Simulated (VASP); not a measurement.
# CdCu2SnS4: gap against volume and shear

Aim: follow the gap and pressure of CdCu2SnS4 through compression, expansion and shear. All runs use LDA. Left out of this account: 1 further run (fields: a reference on another mesh). The start is a computed cell from the Materials Project.

Main program and level: VASP 6.6.1; LDA, no spin polarisation; plane waves and PAW (Cd, Cu, Sn_d, S).

## 1. Starting point

Symmetry: I-42m, No. 121, tetragonal system. The conventional cell has a = 5.618 Å, b = 5.618 Å, c = 10.987 Å, α = 90.00°, β = 90.00°, γ = 90.00°. Nearest to Cd lie 4 S at 2.57 Å. Cu has 4 S at 2.32 Å nearest. Nearest to Sn lie 4 S at 2.46 Å. Nearest to S lie 2 Cu at 2.32 Å and 1 Sn at 2.46 Å and 1 Cd at 2.57 Å. Farther neighbours and most contacts between anions are not listed.

## 2. Bands, cell as listed

Levels along the symmetry lines show where the bands peak and cross; KPOINTS_OPT computes them in the converged potential. LDA, the lowest rung, knows the local density alone.

INCAR reads:

```
SYSTEM = CdCu2SnS4
PREC = Accurate
ENCUT = 400
EDIFF = 1E-06
NELM = 100
ISMEAR = -1
SIGMA = 0.05
LREAL = .FALSE.
ALGO = Normal
GGA = CA
NBANDS = 56
LASPH = .TRUE.
LORBIT = 11
LWAVE = .FALSE.
LCHARG = .FALSE.
KPAR = 8
```

POSCAR reads:

```
CdCu2SnS4
1.0
   -2.8091540000      2.8091540000      5.4933660000
    2.8091540000     -2.8091540000      5.4933660000
    2.8091540000      2.8091540000     -5.4933660000
Cd Cu Sn S
1 2 1 4
Direct
    0.0000000000      0.0000000000      0.0000000000
    0.7500000000      0.2500000000      0.5000000000
    0.2500000000      0.7500000000      0.5000000000
    0.5000000000      0.5000000000      0.0000000000
    0.3986060000      0.8818200000      0.0000000000
    0.8818200000      0.3986060000      0.0000000000
    0.6013940000      0.6013940000      0.4832140000
    0.1181800000      0.1181800000      0.5167860000
```

KPOINTS reads:

```
Automatic mesh
0
Gamma
8 8 8
0 0 0
```

KPOINTS_OPT reads:

```
Line mode
12
Line-mode
Reciprocal
  0.00000000   0.00000000   0.00000000 GAMMA
  0.00000000   0.00000000   0.50000000 X

  0.00000000   0.00000000   0.50000000 X
 -0.13075070   0.13075070   0.50000000 Y

 -0.13075070   0.13075070   0.50000000 Y
 -0.31537535   0.31537535   0.31537535 S

 -0.31537535   0.31537535   0.31537535 S
  0.00000000   0.00000000   0.00000000 GAMMA

  0.00000000   0.00000000   0.00000000 GAMMA
  0.50000000   0.50000000  -0.50000000 Z

  0.50000000   0.50000000  -0.50000000 Z
  0.31537535   0.68462465  -0.31537535 S1

  0.31537535   0.68462465  -0.31537535 S1
  0.00000000   0.50000000   0.00000000 N

  0.00000000   0.50000000   0.00000000 N
  0.25000000   0.25000000   0.25000000 P

  0.25000000   0.25000000   0.25000000 P
  0.50000000   0.50000000  -0.13075070 Y1

  0.50000000   0.50000000  -0.13075070 Y1
  0.50000000   0.50000000  -0.50000000 Z

  0.00000000   0.00000000   0.50000000 X
  0.25000000   0.25000000   0.25000000 P
```

PAW data sets: Cd, Cu, Sn_d and S (LDA family, release 64).

Command:

```console
$ mpirun -np 8 vasp_std
```

What it wrote:

```text
[banner, memory and clock lines left out]
running    8 mpi-ranks, on    1 nodes
 distrk:  each k-point on    1 cores,    8 groups
 distr:  one band on    1 cores,    1 groups

 POSCAR found type information on POSCAR CdCuSnS
 POSCAR found :  4 types and       8 ions
|                                                                             |
|           W    W    AA    RRRRR   N    N  II  N    N   GGGG   !!!           |
|           W    W   A  A   R    R  NN   N  II  NN   N  G    G  !!!           |
|           W    W  A    A  R    R  N N  N  II  N N  N  G       !!!           |
|           W WW W  AAAAAA  RRRRR   N  N N  II  N  N N  G  GGG   !            |
|           WW  WW  A    A  R   R   N   NN  II  N   NN  G    G                |
|           W    W  A    A  R    R  N    N  II  N    N   GGGG   !!!           |
|                                                                             |
|     For optimal performance we recommend to set                             |
|       NCORE = 2 up to number-of-cores-per-socket                            |
|     NCORE specifies how many cores store one orbital (NPAR=cpu/NCORE).      |
|     This setting can greatly improve the performance of VASP for DFT.       |
|     The default, NCORE=1 might be grossly inefficient on modern             |
|     multi-core architectures or massively parallel machines. Do your        |
|     Unfortunately you need to use the default for GW and RPA                |
|     calculations (for HF NCORE is supported but not extensively tested      |
|     yet).                                                                   |
|                                                                             |

 LDA part: xc-table for (Slater(with rela. corr.)+CA(PZ))
 , standard interpolation
 POSCAR, INCAR and KPOINTS ok, starting setup
 FFT: planning ... GRIDC
 FFT: planning ... GRID_SOFT
 FFT: planning ... GRID
 WAVECAR not read
 entering main loop
       N       E                     dE             d eps       ncg     rms          rms(c)
DAV:   1     0.677925979367E+03    0.67793E+03   -0.25971E+04  7104   0.129E+03
DAV:   2     0.702462719692E+02   -0.60768E+03   -0.56655E+03  6768   0.395E+02
DAV:   3    -0.330015475358E+02   -0.10325E+03   -0.98891E+02  7872   0.151E+02
DAV:   4    -0.397218149501E+02   -0.67203E+01   -0.66566E+01  8440   0.415E+01
DAV:   5    -0.400536500672E+02   -0.33184E+00   -0.33164E+00  9880   0.959E+00    0.174E+01
DAV:   6    -0.398106327873E+02    0.24302E+00   -0.27964E+01  9512   0.768E+01    0.125E+01
DAV:   7    -0.374257707994E+02    0.23849E+01   -0.91155E+00  9064   0.670E+01    0.785E+00
DAV:   8    -0.375092677025E+02   -0.83497E-01   -0.18316E+00 10552   0.144E+01    0.353E+00
DAV:   9    -0.374367930054E+02    0.72475E-01   -0.86059E-01  9376   0.150E+01    0.107E+00
DAV:  10    -0.374145642524E+02    0.22229E-01   -0.91284E-02  9240   0.594E+00    0.176E-01
DAV:  11    -0.374157812734E+02   -0.12170E-02   -0.13050E-02  7904   0.425E-01    0.160E-01
DAV:  12    -0.374158029017E+02   -0.21628E-04   -0.65037E-04 10232   0.136E-01    0.889E-02
DAV:  13    -0.374158272076E+02   -0.24306E-04   -0.83209E-05 10392   0.118E-01    0.507E-02
DAV:  14    -0.374158010223E+02    0.26185E-04   -0.87246E-05  9104   0.173E-01    0.243E-02
DAV:  15    -0.374158019707E+02   -0.94843E-06   -0.17704E-05  7560   0.147E-02    0.549E-03
DAV:  16    -0.374158018895E+02    0.81196E-07   -0.52595E-07  4720   0.111E-02
   1 F= -.37415802E+02 E0= -.37415308E+02  d E =-.988688E-03
 Start KPOINTS_OPT (optional k-point list driver)
k-point batch [1-59\132]
       N       E                     dE             ncg
DAV:   1     0.277810278380E+05   -0.33454E+05     7104
DAV:   2    -0.774189088782E+04   -0.35523E+05     6760
DAV:   3    -0.139507945608E+05   -0.62089E+04     7904
DAV:   4    -0.143580400385E+05   -0.40725E+03     8176
DAV:   5    -0.143769652849E+05   -0.18925E+02     9536
DAV:   6    -0.143775869893E+05   -0.62170E+00     9352
DAV:   7    -0.143776001288E+05   -0.13140E-01     9864
DAV:   8    -0.143776004804E+05   -0.35165E-03     9368
DAV:   9    -0.143776004876E+05   -0.71965E-05     6568
DAV:  10    -0.143776004887E+05   -0.10457E-05     5328
DAV:  11    -0.143776004892E+05   -0.50110E-06     4784
[...]
k-point batch [119-132\132]
       N       E                     dE             ncg
DAV:   1     0.713769347041E+05   -0.14960E+05     1696
DAV:   2     0.629150871464E+05   -0.84618E+04     1616
DAV:   3     0.614324849438E+05   -0.14826E+04     1856
DAV:   4     0.613355624881E+05   -0.96922E+02     1928
DAV:   5     0.613309366365E+05   -0.46259E+01     2368
DAV:   6     0.613308300121E+05   -0.10662E+00     2168
DAV:   7     0.613308269011E+05   -0.31110E-02     2464
DAV:   8     0.613308268425E+05   -0.58572E-04     2160
DAV:   9     0.613308268410E+05   -0.15809E-05     1536
DAV:  10     0.613308268407E+05   -0.26336E-06     1256
```

The job ended after 2.6 min (8 MPI ranks of AMD EPYC 9R45, shared host; peak memory 5.4 GiB).

Lines that name or quote the potential files are left out of all logs, and their timing lines are given in words.

OUTCAR, selected parts (step 2):

```text
ion  position               nearest neighbor table
   1  0.000  0.000  0.000-   8 2.57   5 2.57   6 2.57   7 2.57
   2  0.750  0.250  0.500-   6 2.32   7 2.32   8 2.32   5 2.32
   3  0.250  0.750  0.500-   5 2.32   7 2.32   8 2.32   6 2.32
   4  0.500  0.500  0.000-   8 2.46   6 2.46   7 2.46   5 2.46
   5  0.399  0.882  0.000-   3 2.32   2 2.32   4 2.46   1 2.57
   6  0.882  0.399  0.000-   2 2.32   3 2.32   4 2.46   1 2.57
   7  0.601  0.601  0.483-   2 2.32   3 2.32   4 2.46   1 2.57
   8  0.118  0.118  0.517-   2 2.32   3 2.32   4 2.46   1 2.57

  LATTYP: Found a body centered tetragonal cell.
 ALAT       =     5.6183080000
 C/A-ratio  =     1.9555232643

 Subroutine GETGRP returns: Found  8 space group operations
 (whereof  8 operations were pure point group operations)

The static configuration has the point symmetry D_2d.

 Found     59 irreducible k-points:

   k-points           NKPTS =     59   k-points in BZ     NKDIM =     59   number of bands    NBANDS=     56

   dimension x,y,z NGX =    48 NGY =   48 NGZ =   48
   dimension x,y,z NGXF=    96 NGYF=   96 NGZF=   96

   ENCUT  =  400.0 eV  29.40 Ry    5.42 a.u.  11.06 11.06 11.06*2*pi/ulx,y,z

   NELECT =      72.0000    total number of electrons

 k-points in reciprocal lattice and weights: Automatic mesh
   0.00000000  0.00000000  0.00000000       0.002
   0.12500000  0.00000000 -0.00000000       0.016
   0.25000000  0.00000000 -0.00000000       0.016
   0.37500000  0.00000000 -0.00000000       0.016
   0.50000000  0.00000000 -0.00000000       0.008
   0.12500000  0.12500000 -0.00000000       0.016
   0.25000000  0.12500000 -0.00000000       0.031
   0.37500000  0.12500000 -0.00000000       0.031
   0.50000000  0.12500000 -0.00000000       0.031
[...]
-0.37500000 -0.37500000  0.37500000       0.004
   0.50000000  0.50000000  0.50000000       0.002

 average (electrostatic) potential at core
       1 -38.1928       2 -66.9858       3 -66.9858       4-103.2263       5 -88.1902
       6 -88.1902       7 -88.1902       8 -88.1902

 E-fermi :   4.2175

 k-point     1 :       0.0000    0.0000    0.0000
  band No.  band energies     occupation
    ...
     33       2.5901      2.00000
     34       3.9594      1.98861
     35       4.0882      1.85993
     36       4.0882      1.85993
     37       4.1009      1.82305
     38       6.1400      0.00000
     39       7.0546      0.00000
     40       7.4885      0.00000
     41       7.6598      0.00000
     42       7.6598      0.00000
    ...

 k-point     2 :       0.1250    0.0000   -0.0000
  band No.  band energies     occupation
    ...
     32       2.5883      2.00000
     33       2.6883      2.00000
     34       3.5044      2.00000
     35       3.9584      1.98884
     36       4.0463      1.93688
     37       4.5990      0.00097
     38       6.3377      0.00000
     39       6.9021      0.00000
     40       7.5655      0.00000
     41       7.6386      0.00000
    ...

 k-point     3 :       0.2500    0.0000   -0.0000
  band No.  band energies     occupation
    ...
     32       2.6858      2.00000
     33       2.9144      2.00000
     34       3.1308      2.00000
     35       3.6390      1.99998
     36       3.8828      1.99753
     37       5.1112      0.00000
     38       6.6068      0.00000
     39       6.8952      0.00000
     40       7.3875      0.00000
     41       7.6389      0.00000
    ...

  Total       -5.8668816     -5.8668816     -5.5596779      0.0000000      0.0000000      0.0000000
  in kB      -54.2086115    -54.2086115    -51.3701210      0.0000000      0.0000000      0.0000000
  external PRESSURE =     -53.2624480 kB  Pullay stress =       0.0000000 kB

  energy-cutoff  :      400.00
  volume of cell :      173.40
      direct lattice vectors                 reciprocal lattice vectors
    -2.809154000  2.809154000  5.493366000     0.000000000  0.177989530  0.091018876
     2.809154000 -2.809154000  5.493366000     0.177989530  0.000000000  0.091018876
     2.809154000  2.809154000 -5.493366000     0.177989530  0.177989530  0.000000000

 POSITION                                       TOTAL-FORCE (eV/Angst)
 -----------------------------------------------------------------------------------
      0.00000      0.00000      0.00000         0.000000     -0.000000      0.000000
     -0.00000      2.80915      2.74668         0.000000     -0.000000      0.000000
      2.80915     -0.00000      2.74668        -0.000000     -0.000000      0.000000
      0.00000      0.00000      5.49337        -0.000000     -0.000000      0.000000
      1.35742     -1.35742      7.03385         0.076506     -0.076506      0.100056
     -1.35742      1.35742      7.03385        -0.076506      0.076506      0.100056
      1.35742      1.35742      3.95288         0.076506      0.076506     -0.100056
      1.45173      1.45173     -1.54048        -0.076506     -0.076506     -0.100056
 -----------------------------------------------------------------------------------
    total drift:                                0.000002      0.000002      0.000001

  FREE ENERGIE OF THE ION-ELECTRON SYSTEM (eV)
  ---------------------------------------------------
  free  energy   TOTEN  =       -37.4158018895 eV

  energy  without entropy=      -37.4148132020  energy(sigma->0) =      -37.41530755

 total charge
# of ion       s       p       d       tot
------------------------------------------
    1        0.446   0.307   9.544  10.297
    2        0.370   0.356   9.262   9.988
    3        0.370   0.356   9.262   9.988
    4        1.129   1.078  10.086  12.293
    5        1.334   2.336   0.000   3.670
    6        1.334   2.336   0.000   3.670
    7        1.334   2.336   0.000   3.670
    8        1.334   2.336   0.000   3.670
--------------------------------------------------
tot          7.649  11.440  38.154  57.244

[... 3 further parts left out ...]
```

This run has no spin polarisation, although Cu can carry a moment. Spin-orbit coupling is off here; with elements this heavy it splits and shifts levels by tenths of an eV or more. At this level the cell is under a tension of 5.3 GPa, so at these settings it is away from equilibrium.

Numbers from this step:

```
SCF cycles              : 16
electrons               : 72
bands                   : 56
irreducible k-points    : 59
symmetry operations     : 8
free energy (TOTEN)     : -37.42 eV
energy at zero smearing : -37.42 eV
Fermi energy            : 4.218 eV
pressure                : -5.326 GPa
metallic                : yes
```

The electronic bands at the labelled points (eV, zero at the Fermi level; # counts the bands kept):

```
          point    #24    #25    #26    #27    #28   #29   #30   #31
              Γ  -1.63  -0.26  -0.13  -0.13  -0.12  1.92  2.84  3.27
0.55 of the way  -1.40  -0.93  -0.92  -0.33   0.97  2.29  2.93  3.18
              X  -1.25  -0.64  -0.55  -0.45   0.45  2.26  2.30  3.80
0.45 of the way  -1.27  -0.70  -0.56  -0.51   0.52  2.33  2.34  3.75
              Y  -1.31  -0.91  -0.66  -0.57   0.76  2.45  2.53  3.49
0.55 of the way  -1.30  -1.23  -0.85  -0.64   1.20  2.43  2.80  2.94
              S  -1.34  -1.29  -0.89  -0.65   1.34  2.17  2.88  2.95
0.45 of the way  -1.17  -1.08  -0.79  -0.65   1.14  2.41  3.11  3.22
              Γ  -1.63  -0.26  -0.13  -0.13  -0.12  1.92  2.84  3.27
0.45 of the way  -1.51  -1.01  -0.38  -0.38   0.90  2.05  2.43  2.68
              Z  -1.35  -1.34  -0.69  -0.69   1.33  1.88  1.88  2.25
0.55 of the way  -1.38  -1.18  -0.94  -0.62   1.38  1.96  2.31  2.59
             S1  -1.34  -1.29  -0.89  -0.65   1.34  2.17  2.88  2.95
0.45 of the way  -1.38  -1.18  -0.98  -0.63   1.30  2.39  2.94  3.17
              N  -1.33  -1.15  -0.87  -0.82   1.30  2.60  3.14  3.36
0.55 of the way  -1.00  -0.88  -0.85  -0.72   0.96  2.19  3.14  3.29
              P  -0.92  -0.92  -0.63  -0.56   0.78  1.90  3.06  3.06
0.45 of the way  -1.17  -0.69  -0.64  -0.56   0.65  2.13  2.62  3.53
             Y1  -1.31  -0.91  -0.66  -0.57   0.76  2.45  2.53  3.49
0.55 of the way  -1.40  -1.17  -0.90  -0.64   1.35  2.19  2.30  2.48
              Z  -1.35  -1.34  -0.69  -0.69   1.33  1.88  1.88  2.25
      jump to X  -1.25  -0.64  -0.55  -0.45   0.45  2.26  2.30  3.80
0.55 of the way  -1.15  -0.64  -0.63  -0.56   0.63  2.07  2.57  3.56
              P  -0.92  -0.92  -0.63  -0.56   0.78  1.90  3.06  3.06
```

Of the projections kept (Cd, Cu, Sn, S), the largest for each band there; the rest of the weight can lie on other orbitals:

```
point      #24      #25      #26      #27      #28      #29      #30      #31
    Γ  Cu 0.91   S 0.52  Cu 0.61  Cu 0.61  Cu 0.58  Sn 0.38   S 0.57  Cu 0.49
    X  Cu 0.77  Cu 0.73  Cu 0.72  Cu 0.66   S 0.48   S 0.43  Cu 0.45  Sn 0.45
    Y  Cu 0.75  Cu 0.79  Cu 0.66  Cu 0.73   S 0.52   S 0.43   S 0.36   S 0.43
    S  Cu 0.88  Cu 0.81  Cu 0.68  Cu 0.72   S 0.57  Sn 0.39  Cd 0.44  Sn 0.43
    Γ  Cu 0.91   S 0.52  Cu 0.61  Cu 0.61  Cu 0.58  Sn 0.38   S 0.57  Cu 0.49
    Z  Cu 0.85  Cu 0.85  Cu 0.75  Cu 0.75   S 0.46  Sn 0.33  Sn 0.33  Sn 0.46
```

Force by atom:

```
atom  x (eV/Å)  y (eV/Å)  z (eV/Å)   size
 Cd1     0.000     0.000     0.000  0.000
 Cu2     0.000     0.000     0.000  0.000
 Cu3     0.000     0.000     0.000  0.000
 Sn4     0.000     0.000     0.000  0.000
  S5     0.077    -0.077     0.100  0.147
  S6    -0.077     0.077     0.100  0.147
  S7     0.077     0.077    -0.100  0.147
  S8    -0.077    -0.077    -0.100  0.147
```

At the points sampled the bands stay 0.01 eV apart, which the smearing bridges, so the run fills both edges in part.

[end of part 1 of 5]

[Lines on the potential files, build, host, timing and source positions are cut from VASP's logs without a mark.]

[Logs are printed without paths, hosts, clocks, repeated set-up lines and the standing remarks that a program may print on its own settings, such as how far it seeks lower states.]

[Hosts, paths, dates, database ids (printed as entryN), source tags and the programs' standing remarks are cut or masked in the printed files.]

[A measured line is paired with the nearest computed mode of its activity, which favours agreement.]

[In band tables of VASP the shares of atoms and orbitals are scaled to a sum of 1 inside the atoms' spheres.]
